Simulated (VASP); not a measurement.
Calculation: PBEsol GGA, VASP's PBE PAW potentials (set 64) (plane waves; VASP).

VASP input:

**KPOINTS**
```
Automatic mesh
0
Gamma
6 6 6
0 0 0
```

POSCAR:
```
LaWN3
1
    2.8262969320     1.6317628681     4.5774309833
   -2.8262969320     1.6317628681     4.5774309833
   -0.0000000000    -3.2635267163     4.5774309785
La W N
2 2 6
Direct
  0.5449166891   0.5449166891   0.5449166891
  0.0449166891   0.0449166891   0.0449166891
  0.7947666738   0.7947666738   0.7947666738
  0.2947666738   0.2947666738   0.2947666738
  0.9950555593   0.0991673951   0.5477836829
  0.5477836829   0.9950555593   0.0991673951
  0.0991673951   0.5477836829   0.9950555593
  0.0477836829   0.5991673951   0.4950555593
  0.5991673951   0.4950555593   0.0477836829
  0.4950555593   0.0477836829   0.5991673951
```

### INCAR
```
SYSTEM = LaWN3
PREC = Accurate; ENCUT = 520; LREAL = .FALSE.
LASPH = .TRUE.
EDIFF = 1E-7; NELM = 100; ALGO = Normal
LMAXMIX = 6
ISMEAR = 0; SIGMA = 0.01
GGA = PS
ISIF = 2
LWAVE = .FALSE.; LCHARG = .FALSE.
DIPOL = 0.123 0.137 0.151
LCALCPOL = .TRUE.
```

POTCAR, in this order: La W_sv N (PBE.64 set). Program: vasp_std.

What VASP printed:

File OSZICAR:
```
       N       E                     dE             d eps       ncg     rms          rms(c)
DAV:   1     0.974329390907E+03    0.97433E+03   -0.36056E+04  3656   0.249E+03
DAV:   2     0.139319329545E+03   -0.83501E+03   -0.77329E+03  3360   0.555E+02
DAV:   3    -0.693121441729E+02   -0.20863E+03   -0.20188E+03  4464   0.227E+02
DAV:   4    -0.115095502766E+03   -0.45783E+02   -0.43745E+02  5632   0.922E+01
DAV:   5    -0.118967461407E+03   -0.38720E+01   -0.38218E+01  5584   0.243E+01    0.610E+01
DAV:   6    -0.101392337947E+03    0.17575E+02   -0.13262E+02  4168   0.524E+01    0.166E+01
DAV:   7    -0.101212687222E+03    0.17965E+00   -0.20669E+01  5144   0.349E+01    0.131E+01
DAV:   8    -0.101082856447E+03    0.12983E+00   -0.18382E+00  4944   0.100E+01    0.128E+00
DAV:   9    -0.101061038607E+03    0.21818E-01   -0.19911E-01  5352   0.365E+00    0.500E-01
DAV:  10    -0.101059549073E+03    0.14895E-02   -0.72631E-02  5704   0.164E+00    0.226E-01
DAV:  11    -0.101059370748E+03    0.17833E-03   -0.88472E-03  5312   0.573E-01    0.107E-01
DAV:  12    -0.101059466828E+03   -0.96080E-04   -0.76633E-04  5728   0.184E-01    0.344E-02
DAV:  13    -0.101059442894E+03    0.23934E-04   -0.19988E-04  5552   0.854E-02    0.114E-02
DAV:  14    -0.101059447387E+03   -0.44935E-05   -0.40972E-05  5688   0.343E-02    0.111E-02
DAV:  15    -0.101059446932E+03    0.45568E-06   -0.10409E-05  5688   0.222E-02    0.280E-03
DAV:  16    -0.101059447049E+03   -0.11693E-06   -0.14700E-06  4536   0.646E-03    0.185E-03
DAV:  17    -0.101059447010E+03    0.38563E-07   -0.68512E-07  3968   0.512E-03
   1 F= -.10105945E+03 E0= -.10105927E+03  d E =-.344075E-03
```

### OUTCAR
```
------------------------ aborting loop because EDIFF is reached ----------------------------------------
  FORCE on cell =-STRESS in cart. coord.  units (eV):
  Direction    XX          YY          ZZ          XY          YZ          ZX
  --------------------------------------------------------------------------------------
  Total       -2.2360431     -2.2360428     -3.2236939      0.0000000      0.0000002      0.0000000
  in kB      -28.2841268    -28.2841233    -40.7771064      0.0000000      0.0000029      0.0000000
  external PRESSURE =     -32.4484522 kB  Pullay stress =       0.0000000 kB
  volume of cell :      126.66
      direct lattice vectors                 reciprocal lattice vectors
     2.826296932  1.631762868  4.577430983     0.176909933  0.102139003  0.072821058
    -2.826296932  1.631762868  4.577430983    -0.176909933  0.102139003  0.072821058
     0.000000000 -3.263526716  4.577430978     0.000000000 -0.204278007  0.072821036
 POSITION                                       TOTAL-FORCE (eV/Angst)
 -----------------------------------------------------------------------------------
      0.00000     -0.00000      7.48296        -0.000000      0.000000     -0.025061
      0.00000     -0.00000      0.61681        -0.000000      0.000000     -0.025061
      0.00000     -0.00000     10.91397        -0.000000      0.000000     -0.291127
      0.00000     -0.00000      4.04782        -0.000000      0.000000     -0.291127
      2.53205     -0.00219      7.51617         0.037056      0.047875      0.105396
     -1.26412      2.19391      7.51617        -0.059989      0.008154      0.105396
     -1.26792     -2.19172      7.51617         0.022933     -0.056029      0.105396
     -1.55837     -0.55996      5.22746        -0.022933     -0.056029      0.105396
      0.29425      1.62957      5.22746        -0.037056      0.047875      0.105396
      1.26412     -1.06961      5.22746         0.059989      0.008154      0.105396
 -----------------------------------------------------------------------------------
    total drift:                               -0.000000     -0.000001      0.000199
  FREE ENERGIE OF THE ION-ELECTRON SYSTEM (eV)
  ---------------------------------------------------
  free  energy   TOTEN  =      -101.0594470099 eV

  energy  without entropy=     -101.0591029346  energy(sigma->0) =     -101.05927497
```
(Selected blocks of OUTCAR.)

The structure comes from a computed database's LaWN3 entry (R3c); how it stands against other phases isn't given here. It was relaxed first.
